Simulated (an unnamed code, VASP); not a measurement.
# CF in two plane-wave programs, part 2 of 2

Aim: how closely do two programs agree when they are given the same cell, functional and k mesh? Of the first pair: The structure shown is the start of the unnamed-code relaxation below; VASP solves that cell, so the two are compared at the walk's first step.

VASP 6.6.1 and the unnamed code.

So far: Set-up; the unnamed code: relaxation, PBEsol with D3(BJ).

**3. VASP: single point, PBEsol with D3(BJ), start cell, pair 1**

Level of this step: PBEsol with D3(BJ); plane waves and PAW (C, F) (VASP).

The same cell, functional, mesh and smearing now go to VASP, with its own data sets.

Lines of VASP's logs that name or quote its potential files are left out.

The input, INCAR:

```
SYSTEM = CF
PREC = Accurate
ENCUT = 520
EDIFF = 1E-06
NELM = 120
ISMEAR = -1
SIGMA = 0.02
LREAL = .FALSE.
ALGO = Normal
GGA = PS
IVDW = 12
NBANDS = 30
LORBIT = 11
LWAVE = .FALSE.
LCHARG = .FALSE.
ISIF = 2
LDIPOL = .TRUE.
IDIPOL = 3
DIPOL = 0.5 0.5 0.5
LVHAR = .TRUE.
LASPH = .TRUE.
GGA_COMPAT = .FALSE.
EFERMI = MIDGAP
NELMDL = -8
KPAR = 2
```

The input, POSCAR:

```
CF
1.0
    2.6100000000      0.0000000000      0.0000000000
   -1.3050000000      2.2603260000      0.0000000000
    0.0000000000      0.0000000000     45.6000000000
C F
4 4
Direct
    0.3333333334      0.6666666667      0.4401315789
    0.6666666667      0.3333333334      0.4291666667
    0.6666666667      0.3333333334      0.5708333333
    0.0000000000      0.0000000001      0.5598684211
    0.3333333334      0.6666666667      0.4703947368
    0.6666666667      0.3333333334      0.3989035088
    0.6666666667      0.3333333334      0.6010964912
    0.0000000000      0.0000000001      0.5296052632
```

The input, KPOINTS:

```
Automatic mesh
0
Gamma
9 9 1
0 0 0
```

PAW data sets: C and F (PBE family, release 64).

Started as:

```console
$ mpirun -np 2 vasp_std
```

Numbers of over 12 decimals in the logs are rounded to 6 here.

The program printed:

```text
[banner, memory and clock lines left out]
running    2 mpi-ranks, on    1 nodes
 distrk:  each k-point on    1 cores,    2 groups
 distr:  one band on    1 cores,    1 groups

 POSCAR found type information on POSCAR C F
 POSCAR found :  2 types and       8 ions
|                                                                             |
|               ----> ADVICE to this user running VASP <----                  |
|                                                                             |
|     You enforced a specific xc type in the INCAR file but a different       |
|     [... a line on the potential file left out ...]
|     I HOPE YOU KNOW WHAT YOU ARE DOING!                                     |
|                                                                             |

 LDA part: xc-table for (Slater+PW92), standard interpolation
 POSCAR, INCAR and KPOINTS ok, starting setup
 FFT: planning ... GRIDC
 FFT: planning ... GRID_SOFT
 FFT: planning ... GRID
 WAVECAR not read
 entering main loop
       N       E                     dE             d eps       ncg     rms          rms(c)
DAV:   1     0.404702654639E+03    0.40470E+03   -0.20361E+04   824   0.119E+03
DAV:   2    -0.104496686467E+02   -0.41515E+03   -0.38891E+03  1026   0.294E+02
DAV:   3    -0.544361131196E+02   -0.43986E+02   -0.43842E+02   948   0.110E+02
DAV:   4    -0.550148680584E+02   -0.57875E+00   -0.57711E+00   938   0.144E+01
DAV:   5    -0.550246694763E+02   -0.98014E-02   -0.97905E-02   932   0.183E+00
DAV:   6    -0.550249733883E+02   -0.30391E-03   -0.30311E-03   956   0.294E-01
DAV:   7    -0.550249876852E+02   -0.14297E-04   -0.14292E-04   982   0.548E-02
DAV:   8    -0.550249882145E+02   -0.52934E-06   -0.52804E-06   884   0.958E-03    0.108E+01
DAV:   9    -0.536050075406E+02    0.14200E+01   -0.23624E+00   834   0.123E+01    0.595E+00
DAV:  10    -0.533216223367E+02    0.28339E+00   -0.64155E-01   906   0.553E+00    0.195E+00
DAV:  11    -0.533169840718E+02    0.46383E-02   -0.10303E-01   930   0.239E+00    0.420E-01
DAV:  12    -0.533157690583E+02    0.12150E-02   -0.13419E-02   888   0.109E+00    0.212E-01
DAV:  13    -0.533154387743E+02    0.33028E-03   -0.37384E-03   940   0.432E-01    0.381E-02
DAV:  14    -0.533154474476E+02   -0.86733E-05   -0.17954E-04   934   0.985E-02    0.167E-02
DAV:  15    -0.533154778654E+02   -0.30418E-04   -0.17312E-05   838   0.312E-02    0.649E-03
DAV:  16    -0.533154957589E+02   -0.17894E-04   -0.40262E-06   926   0.148E-02    0.296E-03
DAV:  17    -0.533155087772E+02   -0.13018E-04   -0.12141E-06   754   0.968E-03    0.135E-03
DAV:  18    -0.533155153677E+02   -0.65905E-05   -0.26374E-07   682   0.466E-03    0.875E-04
DAV:  19    -0.533155239843E+02   -0.86165E-05   -0.36933E-07   720   0.395E-03    0.604E-04
DAV:  20    -0.533155314963E+02   -0.75120E-05   -0.32021E-07   732   0.248E-03    0.303E-04
DAV:  21    -0.533155348912E+02   -0.33949E-05   -0.13413E-07   696   0.143E-03    0.200E-04
DAV:  22    -0.533155362004E+02   -0.13092E-05   -0.31925E-08   666   0.769E-04    0.128E-04
DAV:  23    -0.533155366981E+02   -0.49764E-06   -0.80274E-09   594   0.428E-04
   1 F= -.53688938E+02 E0= -.53688938E+02  d E =0.000000E+00
```

Parts of OUTCAR (step 3):

```text
ion  position               nearest neighbor table
   1  0.333  0.667  0.440-   5 1.38   2 1.59   2 1.59   2 1.59
   2  0.667  0.333  0.429-   6 1.38   1 1.59   1 1.59   1 1.59
   3  0.667  0.333  0.571-   7 1.38   4 1.59   4 1.59   4 1.59
   4  0.000  0.000  0.560-   8 1.38   3 1.59   3 1.59   3 1.59
   5  0.333  0.667  0.470-   1 1.38
   6  0.667  0.333  0.399-   2 1.38
   7  0.667  0.333  0.601-   3 1.38
   8  0.000  0.000  0.530-   4 1.38

  LATTYP: Found a hexagonal cell.
 ALAT       =     2.6100000000
 C/A-ratio  =    17.4712643678

 Subroutine GETGRP returns: Found 12 space group operations
 (whereof  6 operations were pure point group operations)

The static configuration has the point symmetry C_3v.
 The point group associated with its full space group is D_3d.

 Found     12 irreducible k-points:

   k-points           NKPTS =     12   k-points in BZ     NKDIM =     12   number of bands    NBANDS=     30

   dimension x,y,z NGX =    20 NGY =   20 NGZ =  350
   dimension x,y,z NGXF=    40 NGYF=   40 NGZF=  700

   ENCUT  =  520.0 eV  38.22 Ry    6.18 a.u.   4.85  4.85 84.79*2*pi/ulx,y,z

   NELECT =      44.0000    total number of electrons

 k-points in reciprocal lattice and weights: Automatic mesh
   0.00000000  0.00000000  0.00000000       0.012
   0.11111111  0.00000000  0.00000000       0.074
   0.22222222  0.00000000  0.00000000       0.074
   0.33333333  0.00000000  0.00000000       0.074
   0.44444444  0.00000000  0.00000000       0.074
   0.11111111  0.11111111  0.00000000       0.074
   0.22222222  0.11111111  0.00000000       0.148
   0.33333333  0.11111111  0.00000000       0.148
   0.44444444  0.11111111  0.00000000       0.074
   0.22222222  0.22222222  0.00000000       0.074
   0.33333333  0.22222222  0.00000000       0.148
   0.33333333  0.33333333  0.00000000       0.025

 dipolmoment           0.000000      0.000000     -0.000002 electrons x Angstroem

 average (electrostatic) potential at core
       1 -61.3142       2 -61.3149       3 -61.3150       4 -61.3143       5 -84.8080
       6 -84.8058       7 -84.8058       8 -84.8081

 E-fermi :  -3.8597

 k-point     1 :       0.0000    0.0000    0.0000
  band No.  band energies     occupation
    ...
     18      -8.3603      2.00000
     19      -5.3068      2.00000
     20      -5.3068      2.00000
     21      -5.2996      2.00000
     22      -5.2996      2.00000
     23      -2.4197      0.00000
     24      -2.1547      0.00000
     25       1.9474      0.00000
     26       1.9474      0.00000
     27       1.9490      0.00000
    ...

 k-point     2 :       0.1111    0.0000    0.0000
  band No.  band energies     occupation
    ...
     18      -8.4045      2.00000
     19      -6.0637      2.00000
     20      -6.0575      2.00000
     21      -5.5832      2.00000
     22      -5.5735      2.00000
     23      -1.8255      0.00000
     24      -1.5668      0.00000
     25       2.0269      0.00000
     26       2.0577      0.00000
     27       2.7049      0.00000
    ...

 k-point     3 :       0.2222    0.0000    0.0000
  band No.  band energies     occupation
    ...
     18      -8.5352      2.00000
     19      -7.4441      2.00000
     20      -7.4087      2.00000
     21      -6.0896      2.00000
     22      -6.0739      2.00000
     23      -0.9220      0.00000
     24      -0.7597      0.00000
     25       2.1826      0.00000
     26       2.3152      0.00000
     27       3.7406      0.00000
    ...

 Edisp (eV)   -0.37340

  Total      -2.57029    -2.57029    -2.81855     0.00000    -0.00000     0.00000
  in kB     -15.30794   -15.30794   -16.78649     0.00000    -0.00000     0.00000
  external pressure =      -15.80 kB  Pullay stress =        0.00 kB

  energy-cutoff  :      520.00
  volume of cell :      269.01
      direct lattice vectors                 reciprocal lattice vectors
     2.610000000  0.000000000  0.000000000     0.383141762  0.221207029  0.000000000
    -1.305000000  2.260326000  0.000000000     0.000000000  0.442414059  0.000000000
     0.000000000  0.000000000 45.600000000     0.000000000  0.000000000  0.021929825

 POSITION                                       TOTAL-FORCE (eV/Angst)
 -----------------------------------------------------------------------------------
      0.00000      1.50688     20.07000        -0.000000      0.000000     -0.207801
      1.30500      0.75344     19.57000        -0.000000     -0.000000      0.219938
      1.30500      0.75344     26.03000         0.000000      0.000000     -0.219938
     -0.00000      0.00000     25.53000         0.000000      0.000000      0.207801
      0.00000      1.50688     21.45000         0.000000      0.000000     -0.359864
      1.30500      0.75344     18.19000         0.000000     -0.000000      0.354888
      1.30500      0.75344     27.41000        -0.000000      0.000000     -0.354888
     -0.00000      0.00000     24.15000         0.000000     -0.000000      0.359864
 -----------------------------------------------------------------------------------
    total drift:                                0.000000     -0.000001     -0.000110

  FREE ENERGIE OF THE ION-ELECTRON SYSTEM (eV)
  ---------------------------------------------------
  free  energy   TOTEN  =       -53.6889380479 eV

  energy  without entropy=      -53.6889380479  energy(sigma->0) =      -53.68893805

 vacuum level on the upper side and lower side of the slab         2.502         2.502

 total charge
# of ion       s       p       d       tot
------------------------------------------
    1        0.819   1.610   0.000   2.428
    2        0.819   1.610   0.000   2.428
    3        0.819   1.610   0.000   2.428
    4        0.819   1.610   0.000   2.428
    5        1.751   4.349   0.000   6.100
    6        1.751   4.349   0.000   6.100
    7        1.751   4.349   0.000   6.100
    8        1.751   4.349   0.000   6.100
--------------------------------------------------
tot         10.279  23.834   0.000  34.113

[... 3 further parts left out ...]
```

**4. Comparison**

Known differences besides the potentials themselves: the unnamed code cuts the interaction across the vacuum, VASP repeats the sheet with a dipole correction (LDIPOL); the cutoff is 420 eV in the unnamed code and 520 eV in VASP; the unnamed code makes its cores anew for this functional, VASP keeps those of its PBE data sets. Total energies have different zeros and are not compared.

Forces (eV/Å; atoms numbered as in POSCAR):

| atom | unnamed code x, y, z | VASP x, y, z |
| --- | --- | --- |
| C1 | 0.000, 0.000, 0.119 | 0.000, 0.000, -0.208 |
| C2 | 0.000, 0.000, -0.107 | 0.000, 0.000, 0.220 |
| C3 | 0.000, 0.000, 0.107 | 0.000, 0.000, -0.220 |
| C4 | 0.000, 0.000, -0.119 | 0.000, 0.000, 0.208 |
| F5 | 0.000, 0.000, -0.738 | 0.000, 0.000, -0.360 |
| F6 | 0.000, 0.000, 0.734 | 0.000, 0.000, 0.355 |
| F7 | 0.000, 0.000, -0.734 | 0.000, 0.000, -0.355 |
| F8 | 0.000, 0.000, 0.738 | 0.000, 0.000, 0.360 |

The forces differ by 204 meV/Å r.m.s., which is 120.0 % of the r.m.s. force of 0.170 eV/Å (both taken over all components). Where the cell holds vacuum, a pressure given here is an average over it and none of the material.

**5. The unnamed code: relaxation, PBEsol with D3(BJ)**

This run makes the geometry at which the two programs are then compared.

The structure compared here is the end of the unnamed-code relaxation.

This is the run of step 2 again, met here at its other cell.

**6. VASP: single point, PBEsol with D3(BJ), relaxed cell, pair 2**

The same cell, functional, mesh and smearing now go to VASP, with its own data sets.

INCAR is that of step 3.

The input, POSCAR:

```
CF
1.0
    2.5775055562      0.0000000000      0.0000000000
   -1.2887527781      2.2321852901      0.0000000000
    0.0000000000      0.0000000000     45.6000000000
C F
4 4
Direct
    0.3333333334      0.6666666667      0.4410989526
    0.6666666667      0.3333333334      0.4302822111
    0.6666666667      0.3333333334      0.5697177889
    0.0000000000      0.0000000001      0.5589010474
    0.3333333334      0.6666666667      0.4709938412
    0.6666666667      0.3333333334      0.4003805516
    0.6666666667      0.3333333334      0.5996194484
    0.0000000000      0.0000000001      0.5290061588
```

KPOINTS is that of step 3.

Started as:

```console
$ mpirun -np 2 vasp_std
```

The program printed:

```text
[banner, memory and clock lines left out]
running    2 mpi-ranks, on    1 nodes
[...]
[... a notice as in an earlier step ...]

 LDA part: xc-table for (Slater+PW92), standard interpolation
 POSCAR, INCAR and KPOINTS ok, starting setup
[...]
entering main loop
       N       E                     dE             d eps       ncg     rms          rms(c)
DAV:   1     0.434298476446E+03    0.43430E+03   -0.19953E+04   800   0.119E+03
DAV:   2    -0.915834875201E+01   -0.44346E+03   -0.41778E+03  1080   0.305E+02
DAV:   3    -0.545011138812E+02   -0.45343E+02   -0.45199E+02   936   0.113E+02
DAV:   4    -0.551251785252E+02   -0.62406E+00   -0.62258E+00   946   0.154E+01
[...]
DAV:  21    -0.533322291620E+02   -0.42548E-05   -0.66226E-08   676   0.117E-03    0.199E-04
DAV:  22    -0.533322305773E+02   -0.14153E-05   -0.20477E-08   652   0.967E-04    0.155E-04
DAV:  23    -0.533322309788E+02   -0.40148E-06   -0.49807E-09   570   0.422E-04
   1 F= -.53718893E+02 E0= -.53718893E+02  d E =0.000000E+00
```

From OUTCAR (step 6):

```text
 Edisp (eV)   -0.38666

  Total      -0.05414    -0.05414     2.02535     0.00000     0.00000     0.00000
  in kB      -0.33059    -0.33059    12.36847     0.00000     0.00000     0.00000
  external pressure =        3.90 kB  Pullay stress =        0.00 kB

 POSITION                                       TOTAL-FORCE (eV/Angst)
 -----------------------------------------------------------------------------------
      0.00000      1.48812     20.11411        -0.000000      0.000000     -0.346100
      1.28875      0.74406     19.62087         0.000000      0.000000      0.345504
      1.28875      0.74406     25.97913        -0.000000      0.000000     -0.345504
     -0.00000      0.00000     25.48589         0.000000      0.000000      0.346100
      0.00000      1.48812     21.47732        -0.000000     -0.000000      0.402579
      1.28875      0.74406     18.25735        -0.000000      0.000000     -0.402559
      1.28875      0.74406     27.34265         0.000000     -0.000000      0.402559
     -0.00000      0.00000     24.12268         0.000000      0.000000     -0.402579
 -----------------------------------------------------------------------------------
    total drift:                               -0.000002     -0.000001     -0.000044

  FREE ENERGIE OF THE ION-ELECTRON SYSTEM (eV)
  ---------------------------------------------------
  free  energy   TOTEN  =       -53.7188933601 eV

  energy  without entropy=      -53.7188933601  energy(sigma->0) =      -53.71889336

[... 1 part as in an earlier step ...]

[... 2 further parts left out ...]
[key lines of the parts left out:]
E-fermi :  -3.6706
```

**7. Comparison**

Both answers:

| quantity | unnamed code | VASP | difference |
| --- | --- | --- | --- |
| gap on the k mesh (eV) | 2.954 | 2.907 | +0.047 |

Forces (eV/Å; atoms numbered as in POSCAR):

| atom | unnamed code x, y, z | VASP x, y, z |
| --- | --- | --- |
| C1 | 0.000, 0.000, 0.000 | 0.000, 0.000, -0.346 |
| C2 | 0.000, 0.000, 0.000 | 0.000, 0.000, 0.346 |
| C3 | 0.000, 0.000, 0.000 | 0.000, 0.000, -0.346 |
| C4 | 0.000, 0.000, 0.000 | 0.000, 0.000, 0.346 |
| F5 | 0.000, 0.000, 0.000 | 0.000, 0.000, 0.403 |
| F6 | 0.000, 0.000, 0.000 | 0.000, 0.000, -0.403 |
| F7 | 0.000, 0.000, 0.000 | 0.000, 0.000, 0.403 |
| F8 | 0.000, 0.000, 0.000 | 0.000, 0.000, -0.403 |

The forces differ by 217 meV/Å r.m.s., where the r.m.s. force is 0.000 eV/Å in the unnamed code and 0.217 eV/Å in VASP: the atoms lie near their places of rest in the unnamed code, so a percentage would say little (all taken over all components). A gap on the mesh is an upper bound, since the band edges may lie between its points. Where the cell holds vacuum, a pressure given here is an average over it and none of the material.

**8. Summary of results**

```
r.m.s. force difference (single point, PBEsol with D3(BJ), start cell, pair 1)           : 204 meV/Å
r.m.s. force difference (single point, PBEsol with D3(BJ), relaxed cell, pair 2)         : 100 % of the r.m.s. force
difference in gap on the k mesh (single point, PBEsol with D3(BJ), relaxed cell, pair 2) : 0.047 eV
```

What this shows: The r.m.s. force difference is 100 % of the r.m.s. force (single point, PBEsol with D3(BJ), relaxed cell, pair 2), beyond the 3 % picked in this series as the mark of a large difference. What causes the difference of the single point, PBEsol with D3(BJ), start cell, pair 1 pair stays open here. What causes the difference of the single point, PBEsol with D3(BJ), relaxed cell, pair 2 pair stays open here. How closely two codes agree says nothing of how well the functional describes the real material.

[Lines on the potential files, build, host, timing and source positions are cut from VASP's logs without a mark.]

[Logs are printed without paths, hosts, clocks, repeated set-up lines and the standing remarks that a program may print on its own settings, such as how far it seeks lower states.]

[Hosts, paths, dates, database ids (printed as entryN), source tags and the programs' standing remarks are cut or masked in the printed files.]

[VASP runs that did not converge can be left out without a line of their own.]
